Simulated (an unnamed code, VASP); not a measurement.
# AlC3 in VASP and in the unnamed code

Contents of INCAR:

```
ALGO = Normal ; EDIFF = 1E-7
EDIFFG = -0.01 ; ENCUT = 600
GGA = PE ; IBRION = 2
ISIF = 3 ; ISMEAR = 0
LASPH = T ; LCHARG = F
LREAL = F ; LWAVE = F
NELM = 80 ; NSW = 100
PREC = Accurate ; SIGMA = 0.1
```

KPOINTS

```
k-points
0
Gamma
  14 14 14
```

POSCAR

```
AlC3
1.0
    3.2190392235      0.0000000000      0.0000000000
    0.0000000000      3.2190392235      0.0000000000
    0.0000000000      0.0000000000      3.2190392235
Al C
1 3
Direct
    0.0000000000      0.0000000000      0.0000000000
    0.0000000000      0.5000000000      0.5000000000
    0.5000000000      0.0000000000      0.5000000000
    0.5000000000      0.5000000000      0.0000000000
```

Input for the unnamed code:

```yaml
crystal:
  lattice:
    - [3.2190392235, 0.0, 0.0]
    - [0.0, 3.2190392235, 0.0]
    - [0.0, 0.0, 3.2190392235]
  atoms:
    - { symbol: Al, position: [0.0, 0.0, 0.0] }
    - { symbol: C, position: [0.0, 0.5, 0.5] }
    - { symbol: C, position: [0.5, 0.0, 0.5] }
    - { symbol: C, position: [0.5, 0.5, 0.0] }
basis:
  ecutwfc: 420
kpoints:
  mp_grid: { grid: [14, 14, 14] }
hamiltonian:
  xc: pbe
scf:
  occupations: { method: gaussian, width: 0.1 }
output:
  forces: true
  stress: true
  eigenvalues: true
relax:
  adjacent_minimum: "off"
  f_tol: 0.01
  max_steps: 80
  cell: { stress_tol: 0.05 }
```

Alike in both runs: task relaxation of cell and atoms; functional PBE; k mesh 14 × 14 × 14; occupations gaussian, width 0.1 eV; no spin polarisation.

```csv
,VASP,unnamed code
version,VASP 6.6.1,unnamed code
potentials or method,"VASP PAW PBE potentials, release 64 (Al, C)","scalar-relativistic, plane waves, PAW"
plane-wave cutoff (eV),600,420
valence electrons in the cell,15,15
```

```tsv
	VASP	unnamed code	unnamed code less VASP
gap on the k mesh at the Fermi level, each at its own relaxed structure (eV)	none	none	-
relaxed volume (Å³/atom)	8.25	8.26	+0.007
relaxed cell length with the largest relative difference (Å)	3.208	3.208	+0.0010
```

A gap of «none» marks a metal or a gap that the smearing closes.

Run times:

- unnamed code: 12 s of wall time on 1 thread of an Arm Neoverse V2, started by `dft run input.yaml --threads 1 --pin off --max-ram 2560MiB --backend cpu --events-out ev --progress --plain --runs-dir out`.

Each run was timed once on a host shared with other jobs, which can slow it. The unnamed code's time covers its whole relaxation, of 4 steps. The unnamed code was a development build.
